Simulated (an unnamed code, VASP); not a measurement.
# BiSb in two plane-wave programs

Aim: how closely do two programs agree when they are given the same cell, functional and k mesh? The cell is generated by rule, not measured, and may not be a known phase. The cell is taken from a series of runs on this material, whose earlier steps may have relaxed, scaled, displaced or heated it; both programs get it as it stands.

Calculated with the unnamed code; plane waves, with VASP 6.6.1 beside it; PBEsol.

The structure was built from a prototype and need not be the compound's stable phase.

### Step 1. The starting structure

The structure is hexagonal, space group P6_3mc (No. 186). Conventional cell: a = 5.297 Å, b = 5.297 Å, c = 6.588 Å, α = 90.00°, β = 90.00°, γ = 120.00°. Bi has 4 Sb at 2.96 to 3.08 Å nearest. Sb has 4 Bi at 2.96 to 3.08 Å nearest. Farther neighbours are not listed.

As a file:

```cif
data_structure
_symmetry_space_group_name_H-M 'P 1'
_symmetry_Int_Tables_number 1
_cell_length_a 5.2967
_cell_length_b 5.2967
_cell_length_c 6.5879
_cell_angle_alpha 90.000
_cell_angle_beta 90.000
_cell_angle_gamma 120.000
_cell_volume 160.06
loop_
_atom_site_label
_atom_site_type_symbol
_atom_site_fract_x
_atom_site_fract_y
_atom_site_fract_z
_atom_site_occupancy
Bi1 Bi 0.33333 0.66667 0.96285 1
Bi2 Bi 0.66667 0.33333 0.46285 1
Sb3 Sb 0.33333 0.66667 0.41215 1
Sb4 Sb 0.66667 0.33333 0.91215 1
```

### Step 2. VASP: zone-centre phonons, PBEsol

Second derivatives magnify differences that forces hide, and they need a tight electronic threshold.

Lines of VASP's logs that name or quote its potential files are left out.

File INCAR:

```
SYSTEM = BiSb
PREC = Accurate
ENCUT = 500
EDIFF = 1E-08
NELM = 120
ISMEAR = 1
SIGMA = 0.2
LREAL = .FALSE.
ALGO = Normal
GGA = PS
NBANDS = 26
LORBIT = 11
LWAVE = .FALSE.
LCHARG = .FALSE.
ISIF = 2
IBRION = 8
LASPH = .TRUE.
GGA_COMPAT = .FALSE.
KPAR = 2
```

File POSCAR:

```
BiSb
1.0
    5.2967024953      0.0000000000      0.0000000000
   -2.6483512477      4.5870789172      0.0000000000
    0.0000000000      0.0000000000      6.5878671839
Bi Sb
2 2
Direct
    0.3333333333      0.6666666667      0.9628517045
    0.6666666667      0.3333333333      0.4628517045
    0.3333333333      0.6666666667      0.4121482955
    0.6666666667      0.3333333333      0.9121482955
```

File KPOINTS:

```
Automatic mesh
0
Gamma
9 9 6
0 0 0
```

The projector-augmented-wave data sets are Bi_d and Sb (PBE family, release 64).

Launch:

```console
$ mpirun -np 2 vasp_std
```

Numbers of over 12 decimals in the logs are rounded to 6 here.

The program printed:

```text
[banner, memory and clock lines left out]
running    2 mpi-ranks, on    1 nodes
 distrk:  each k-point on    1 cores,    2 groups
 distr:  one band on    1 cores,    1 groups

 POSCAR found type information on POSCAR BiSb
 POSCAR found :  2 types and       4 ions
|                                                                             |
|               ----> ADVICE to this user running VASP <----                  |
|                                                                             |
|     You enforced a specific xc type in the INCAR file but a different       |
|     [... a line on the potential file left out ...]
|     I HOPE YOU KNOW WHAT YOU ARE DOING!                                     |
|                                                                             |

 LDA part: xc-table for (Slater+PW92), standard interpolation
 POSCAR, INCAR and KPOINTS ok, starting setup
 FFT: planning ... GRIDC
 FFT: planning ... GRID_SOFT
 FFT: planning ... GRID
 WAVECAR not read
 entering main loop
       N       E                     dE             d eps       ncg     rms          rms(c)
DAV:   1     0.364348296966E+03    0.36435E+03   -0.18546E+04  2536   0.144E+03
DAV:   2     0.171188188718E+02   -0.34723E+03   -0.34265E+03  2752   0.374E+02
DAV:   3    -0.159808016544E+02   -0.33100E+02   -0.32338E+02  3134   0.137E+02
DAV:   4    -0.171469270168E+02   -0.11661E+01   -0.11644E+01  2852   0.286E+01
DAV:   5    -0.171990880929E+02   -0.52161E-01   -0.52158E-01  3502   0.565E+00    0.286E+00
DAV:   6    -0.171001258739E+02    0.98962E-01   -0.26994E-01  2958   0.254E+00    0.160E+00
DAV:   7    -0.170832146974E+02    0.16911E-01   -0.54854E-02  3142   0.114E+00    0.754E-01
DAV:   8    -0.170811372783E+02    0.20774E-02   -0.12047E-02  3122   0.567E-01    0.908E-02
DAV:   9    -0.170812369250E+02   -0.99647E-04   -0.10056E-03  2838   0.154E-01    0.488E-02
DAV:  10    -0.170814895632E+02   -0.25264E-03   -0.39182E-04  2622   0.963E-02    0.219E-02
DAV:  11    -0.170814933279E+02   -0.37648E-05   -0.21824E-05  3420   0.215E-02    0.125E-02
DAV:  12    -0.170815026410E+02   -0.93130E-05   -0.20795E-05  2600   0.212E-02    0.110E-03
DAV:  13    -0.170815028682E+02   -0.22723E-06   -0.30534E-07  3210   0.313E-03    0.662E-04
DAV:  14    -0.170815031185E+02   -0.25035E-06   -0.14598E-07  2236   0.160E-03    0.193E-04
DAV:  15    -0.170815031436E+02   -0.25022E-07   -0.12502E-08  2116   0.867E-04    0.852E-05
DAV:  16    -0.170815031509E+02   -0.73305E-08   -0.28460E-09  1586   0.356E-04
   1 F= -.17081503E+02 E0= -.17082476E+02  d E =0.291905E-02
 Linear response reoptimize wavefunctions to high precision
DAV:   1    -0.170815031498E+02    0.11405E-08   -0.44082E-10  1466   0.196E-04
DAV:   2    -0.170815031498E+02   -0.36380E-10   -0.12621E-10  1382   0.108E-04
 Linear response DOF=           4
 Linear response progress:
  Degree of freedom:   1/  4
       N       E                     dE             d eps       ncg     rms          rms(c)
RMM:   1    -0.333680242841E+00   -0.33368E+00    0.22596E-01 16606   0.819E+00
RMM:   2    -0.341965478673E+00   -0.82852E-02   -0.20512E-02 20303   0.939E-01    0.342E-02
RMM:   3    -0.342050145960E+00   -0.84667E-04   -0.17973E-03 24496   0.286E-01    0.217E-02
RMM:   4    -0.341938074883E+00    0.11207E-03   -0.15198E-04 24507   0.830E-02    0.499E-03
RMM:   5    -0.341959969569E+00   -0.21895E-04   -0.59909E-05 25264   0.273E-02    0.249E-03
RMM:   6    -0.341972510963E+00   -0.12541E-04   -0.88837E-06 24447   0.110E-02    0.731E-04
RMM:   7    -0.341976302067E+00   -0.37911E-05   -0.64345E-06 25378   0.450E-03    0.454E-04
RMM:   8    -0.341973608006E+00    0.26941E-05   -0.10860E-07 24025   0.152E-03    0.771E-05
RMM:   9    -0.341973166311E+00    0.44169E-06   -0.10054E-06 25718   0.568E-04    0.367E-05
RMM:  10    -0.341972949640E+00    0.21667E-06   -0.39784E-07 24413   0.288E-04    0.112E-05
RMM:  11    -0.341973091055E+00   -0.14141E-06   -0.17905E-07 25360   0.168E-04    0.415E-06
RMM:  12    -0.341973137559E+00   -0.46504E-07   -0.17497E-07 25249   0.116E-04    0.188E-06
RMM:  13    -0.341973109546E+00    0.28013E-07   -0.32378E-08 25159   0.909E-05    0.784E-07
RMM:  14    -0.341973096754E+00    0.12792E-07   -0.33167E-08 24778   0.776E-05    0.448E-07
RMM:  15    -0.341973088565E+00    0.81883E-08   -0.16225E-08 23778   0.704E-05    0.178E-07
 first order change of Fermi-energy  -0.45067E-04
 force on displaced ion       1 direction 1 :  -3.350   0.002   0.000
 Linear response progress:
  Degree of freedom:   2/  4
       N       E                     dE             d eps       ncg     rms          rms(c)
RMM:   1    -0.342350242177E+00   -0.34235E+00    0.19832E-01  4305   0.796E+00
RMM:   2    -0.349334375690E+00   -0.69841E-02   -0.21078E-02  5120   0.956E-01    0.445E-02
RMM:   3    -0.349353627963E+00   -0.19252E-04   -0.18046E-03  6111   0.284E-01    0.258E-02
RMM:   4    -0.349232721174E+00    0.12091E-03   -0.16295E-04  6068   0.847E-02    0.859E-03
RMM:   5    -0.349240707836E+00   -0.79867E-05   -0.26915E-06  6028   0.283E-02    0.318E-03
RMM:   6    -0.349253979517E+00   -0.13272E-04   -0.61482E-06  6043   0.119E-02    0.936E-04
RMM:   7    -0.349262268169E+00   -0.82887E-05   -0.31645E-06  5867   0.572E-03    0.310E-04
RMM:   8    -0.349260962081E+00    0.13061E-05    0.26076E-06  6023   0.231E-03    0.183E-04
RMM:   9    -0.349259216921E+00    0.17452E-05   -0.11222E-06  5396   0.108E-03    0.545E-05
RMM:  10    -0.349259765849E+00   -0.54893E-06   -0.16073E-06  6330   0.543E-04    0.306E-05
RMM:  11    -0.349259581679E+00    0.18417E-06   -0.11227E-07  5848   0.275E-04    0.123E-05
RMM:  12    -0.349259588998E+00   -0.73190E-08    0.20486E-07  6401   0.166E-04    0.391E-06
RMM:  13    -0.349259577086E+00    0.11912E-07    0.56279E-08  6524   0.114E-04    0.239E-06
RMM:  14    -0.349259549335E+00    0.27751E-07    0.14110E-07  6318   0.881E-05    0.162E-06
RMM:  15    -0.349259524402E+00    0.24933E-07    0.55808E-08  6401   0.755E-05    0.707E-07
RMM:  16    -0.349259519643E+00    0.47589E-08    0.53631E-09  6085   0.683E-05    0.256E-07
 first order change of Fermi-energy  -0.79388E-01
 force on displaced ion       1 direction 3 :  -0.000  -0.000  -5.001
 Linear response progress:
  Degree of freedom:   3/  4
       N       E                     dE             d eps       ncg     rms          rms(c)
RMM:   1    -0.300404794011E-01   -0.30040E-01    0.21408E-02 21770   0.916E-01
RMM:   2    -0.281571927855E-01    0.18833E-02   -0.30053E-03 19997   0.257E-01    0.379E-02
RMM:   3    -0.281924845740E-01   -0.35292E-04   -0.27102E-04 24253   0.882E-02    0.190E-02
RMM:   4    -0.282323824079E-01   -0.39898E-04   -0.38293E-05 23643   0.357E-02    0.539E-03
RMM:   5    -0.282482329180E-01   -0.15851E-04   -0.39600E-07 25721   0.147E-02    0.235E-03
RMM:   6    -0.282467766674E-01    0.14563E-05    0.20627E-06 24556   0.305E-03    0.903E-04
RMM:   7    -0.282463243422E-01    0.45233E-06   -0.96089E-08 24593   0.102E-03    0.231E-04
RMM:   8    -0.282465391366E-01   -0.21479E-06   -0.28470E-07 24724   0.458E-04    0.451E-05
RMM:   9    -0.282466790163E-01   -0.13988E-06    0.22745E-09 25459   0.169E-04    0.274E-05
RMM:  10    -0.282467889775E-01   -0.10996E-06   -0.41070E-08 24806   0.748E-05    0.571E-06
RMM:  11    -0.282467904973E-01   -0.15198E-08   -0.11762E-08 26076   0.369E-05    0.171E-06
 first order change of Fermi-energy   0.41100E-04
 force on displaced ion       3 direction 1 :  -3.293  -0.002  -0.000
 Linear response progress:
  Degree of freedom:   4/  4
       N       E                     dE             d eps       ncg     rms          rms(c)
RMM:   1    -0.330040884497E-01   -0.33004E-01    0.23807E-02  5215   0.941E-01
RMM:   2    -0.310490539546E-01    0.19550E-02   -0.35235E-03  5102   0.292E-01    0.433E-02
RMM:   3    -0.310526341842E-01   -0.35802E-05   -0.27868E-04  5519   0.111E-01    0.232E-02
RMM:   4    -0.310706233079E-01   -0.17989E-04   -0.54274E-05  5973   0.463E-02    0.747E-03
RMM:   5    -0.310826481011E-01   -0.12025E-04   -0.11074E-05  6355   0.176E-02    0.338E-03
RMM:   6    -0.310822537769E-01    0.39432E-06   -0.21005E-06  5512   0.404E-03    0.109E-03
RMM:   7    -0.310820277480E-01    0.22603E-06   -0.59769E-07  5687   0.148E-03    0.184E-04
RMM:   8    -0.310817609943E-01    0.26675E-06    0.11122E-08  6242   0.592E-04    0.617E-05
RMM:   9    -0.310817720709E-01   -0.11077E-07    0.13708E-09  5685   0.248E-04    0.321E-05
RMM:  10    -0.310818219479E-01   -0.49877E-07   -0.11341E-07  5576   0.102E-04    0.108E-05
RMM:  11    -0.310818345939E-01   -0.12646E-07   -0.22544E-07  6326   0.463E-05    0.518E-06
RMM:  12    -0.310818412098E-01   -0.66159E-08   -0.53547E-08  5591   0.293E-05    0.204E-06
 first order change of Fermi-energy   0.79376E-01
 force on displaced ion       3 direction 3 :  -0.000   0.000  -4.716
 Linear response finished
```

Parts of OUTCAR (step 2):

```text
ion  position               nearest neighbor table
   1  0.333  0.667  0.963-   3 2.96   4 3.08   4 3.08   4 3.08   3 3.63
   2  0.667  0.333  0.463-   4 2.96   3 3.08   3 3.08   3 3.08   4 3.63
   3  0.333  0.667  0.412-   1 2.96   2 3.08   2 3.08   2 3.08   1 3.63
   4  0.667  0.333  0.912-   2 2.96   1 3.08   1 3.08   1 3.08   2 3.63

  LATTYP: Found a hexagonal cell.
 ALAT       =     5.2967024953
 C/A-ratio  =     1.2437676441

 Subroutine GETGRP returns: Found 12 space group operations
 (whereof  6 operations were pure point group operations)

The static configuration has the point symmetry C_3v.
 The point group associated with its full space group is C_6v.

 Found     48 irreducible k-points:

   k-points           NKPTS =     48   k-points in BZ     NKDIM =     48   number of bands    NBANDS=     26

   dimension x,y,z NGX =    40 NGY =   40 NGZ =   48
   dimension x,y,z NGXF=    80 NGYF=   80 NGZF=   96

   ENCUT  =  500.0 eV  36.75 Ry    6.06 a.u.   9.66  9.66 12.01*2*pi/ulx,y,z

   NELECT =      40.0000    total number of electrons

 k-points in reciprocal lattice and weights: Automatic mesh
   0.00000000  0.00000000  0.00000000       0.002
   0.11111111  0.00000000  0.00000000       0.012
   0.22222222  0.00000000  0.00000000       0.012
   0.33333333  0.00000000  0.00000000       0.012
   0.44444444  0.00000000  0.00000000       0.012
   0.11111111  0.11111111  0.00000000       0.012
   0.22222222  0.11111111  0.00000000       0.025
   0.33333333  0.11111111  0.00000000       0.025
   0.44444444  0.11111111  0.00000000       0.012
[...]
0.33333333  0.22222222  0.50000000       0.025
   0.33333333  0.33333333  0.50000000       0.004

 average (electrostatic) potential at core
       1-106.1177       2-106.1177       3 -87.7604       4 -87.7604

  Total       -0.0170812     -0.0170812      0.0220073      0.0000000      0.0000000      0.0000000
  in kB       -0.1709785     -0.1709785      0.2202884      0.0000000      0.0000000      0.0000000
  external PRESSURE =      -0.0405562 kB  Pullay stress =       0.0000000 kB

  energy-cutoff  :      500.00
  volume of cell :      160.06
      direct lattice vectors                 reciprocal lattice vectors
     5.296702495  0.000000000  0.000000000     0.188796709  0.109001831  0.000000000
    -2.648351248  4.587078917  0.000000000     0.000000000  0.218003662  0.000000000
     0.000000000  0.000000000  6.587867184     0.000000000  0.000000000  0.151794196

 POSITION                                       TOTAL-FORCE (eV/Angst)
 -----------------------------------------------------------------------------------
     -0.00000      3.05805      6.34314        -0.000000      0.000000     -0.007789
      2.64835      1.52903      3.04921         0.000000     -0.000000     -0.007789
     -0.00000      3.05805      2.71518         0.000000     -0.000000      0.007789
      2.64835      1.52903      6.00911        -0.000000     -0.000000      0.007789
 -----------------------------------------------------------------------------------
    total drift:                               -0.000000      0.000000      0.001054

 Eigenvectors and eigenvalues of the dynamical matrix
 ----------------------------------------------------

   1 f  =    4.006647 THz    25.174503 2PiTHz  133.647344 cm-1    16.570151 meV
             X         Y         Z           dx          dy          dz
     -0.000000  3.058053  6.343139     0.000000   -0.000000    0.409155
      2.648351  1.529026  3.049206     0.000000   -0.000000   -0.409155
     -0.000000  3.058053  2.715178    -0.000000    0.000000   -0.576708
      2.648351  1.529026  6.009112    -0.000000    0.000000    0.576708

   2 f  =    3.732434 THz    23.451573 2PiTHz  124.500587 cm-1    15.436098 meV
             X         Y         Z           dx          dy          dz
     -0.000000  3.058053  6.343139    -0.351123    0.245731    0.000000
      2.648351  1.529026  3.049206    -0.351123    0.245731    0.000000
     -0.000000  3.058053  2.715178     0.460796   -0.322485   -0.000000
      2.648351  1.529026  6.009112     0.460796   -0.322485    0.000000

   3 f  =    3.732434 THz    23.451573 2PiTHz  124.500587 cm-1    15.436098 meV
             X         Y         Z           dx          dy          dz
     -0.000000  3.058053  6.343139     0.245731    0.351123    0.000000
      2.648351  1.529026  3.049206     0.245731    0.351123    0.000000
     -0.000000  3.058053  2.715178    -0.322485   -0.460796   -0.000000
      2.648351  1.529026  6.009112    -0.322485   -0.460796    0.000000

   4 f  =    3.381267 THz    21.245124 2PiTHz  112.786913 cm-1    13.983789 meV
             X         Y         Z           dx          dy          dz
     -0.000000  3.058053  6.343139     0.000000   -0.000000    0.430080
      2.648351  1.529026  3.049206     0.000000   -0.000000    0.430080
     -0.000000  3.058053  2.715178    -0.000000    0.000000   -0.561276
      2.648351  1.529026  6.009112     0.000000    0.000000   -0.561276

   5 f  =    2.684870 THz    16.869534 2PiTHz   89.557616 cm-1    11.103724 meV
             X         Y         Z           dx          dy          dz
     -0.000000  3.058053  6.343139    -0.359156    0.251355   -0.000000
      2.648351  1.529026  3.049206     0.359156   -0.251355    0.000000
     -0.000000  3.058053  2.715178    -0.454560    0.318124   -0.000000
      2.648351  1.529026  6.009112     0.454560   -0.318124    0.000000

   6 f  =    2.684870 THz    16.869534 2PiTHz   89.557616 cm-1    11.103724 meV
             X         Y         Z           dx          dy          dz
     -0.000000  3.058053  6.343139     0.251355    0.359156    0.000000
      2.648351  1.529026  3.049206    -0.251355   -0.359156    0.000000
     -0.000000  3.058053  2.715178     0.318124    0.454560   -0.000000
      2.648351  1.529026  6.009112    -0.318124   -0.454560    0.000000

   7 f  =    1.773991 THz    11.146314 2PiTHz   59.173968 cm-1     7.336634 meV
             X         Y         Z           dx          dy          dz
     -0.000000  3.058053  6.343139     0.000000   -0.000000   -0.576708
      2.648351  1.529026  3.049206    -0.000000    0.000000    0.576708
     -0.000000  3.058053  2.715178     0.000000   -0.000000   -0.409155
      2.648351  1.529026  6.009112     0.000000    0.000000    0.409155

   8 f/i=    0.003031 THz     0.019044 2PiTHz    0.101101 cm-1     0.012535 meV
             X         Y         Z           dx          dy          dz
     -0.000000  3.058053  6.343139    -0.337138   -0.450186    0.000000
      2.648351  1.529026  3.049206    -0.337138   -0.450186    0.000000
     -0.000000  3.058053  2.715178    -0.256897   -0.343038    0.000000
      2.648351  1.529026  6.009112    -0.256897   -0.343038    0.000000

   9 f/i=    0.003031 THz     0.019044 2PiTHz    0.101101 cm-1     0.012535 meV
             X         Y         Z           dx          dy          dz
     -0.000000  3.058053  6.343139    -0.450186    0.337138    0.000000
      2.648351  1.529026  3.049206    -0.450186    0.337138    0.000000
     -0.000000  3.058053  2.715178    -0.343038    0.256897    0.000000
      2.648351  1.529026  6.009112    -0.343038    0.256897    0.000000

  10 f/i=    0.006352 THz     0.039912 2PiTHz    0.211888 cm-1     0.026271 meV
             X         Y         Z           dx          dy          dz
     -0.000000  3.058053  6.343139    -0.000000   -0.000000   -0.561276
      2.648351  1.529026  3.049206    -0.000000   -0.000000   -0.561276
     -0.000000  3.058053  2.715178    -0.000000   -0.000000   -0.430080
      2.648351  1.529026  6.009112    -0.000000   -0.000000   -0.430080

  11 f/i=    0.289562 THz     1.819375 2PiTHz    9.658765 cm-1     1.197534 meV
             X         Y         Z           dx          dy          dz
     -0.000000  3.058053  6.343139     0.318329    0.454416    0.000000
      2.648351  1.529026  3.049206    -0.318329   -0.454416    0.000000
     -0.000000  3.058053  2.715178    -0.251517   -0.359042    0.000000
      2.648351  1.529026  6.009112     0.251517    0.359042    0.000000

  12 f/i=    0.289562 THz     1.819375 2PiTHz    9.658765 cm-1     1.197534 meV
             X         Y         Z           dx          dy          dz
     -0.000000  3.058053  6.343139    -0.454416    0.318329   -0.000000
      2.648351  1.529026  3.049206     0.454416   -0.318329    0.000000
     -0.000000  3.058053  2.715178     0.359042   -0.251517   -0.000000
      2.648351  1.529026  6.009112    -0.359042    0.251517    0.000000

 ELASTIC MODULI CONTR FROM IONIC RELAXATION (kBar)
 Direction    XX          YY          ZZ          XY          YZ          ZX
 --------------------------------------------------------------------------------
 XX         -63.9409     59.4178     38.2270      0.0000      0.0000     -0.0000
 YY          59.4178    -63.9409     38.2270      0.0000     -0.0000      0.0000
 ZZ          38.2270     38.2270   -646.1432     -0.0000     -0.0000     -0.0000
 XY           0.0000      0.0000     -0.0000    -61.6794      0.0000     -0.0000
 YZ           0.0000     -0.0000     -0.0000      0.0000     -0.1370      0.0000
 ZX          -0.0000      0.0000     -0.0000     -0.0000      0.0000     -0.4889
 --------------------------------------------------------------------------------
```

[end of part 1 of 2]

[Lines on the potential files, build, host, timing and source positions are cut from VASP's logs without a mark.]

[Logs are printed without paths, hosts, clocks, repeated set-up lines and the standing remarks that a program may print on its own settings, such as how far it seeks lower states.]

[Hosts, paths, dates, database ids (printed as entryN), source tags and the programs' standing remarks are cut or masked in the printed files.]

[VASP runs that did not converge can be left out without a line of their own.]
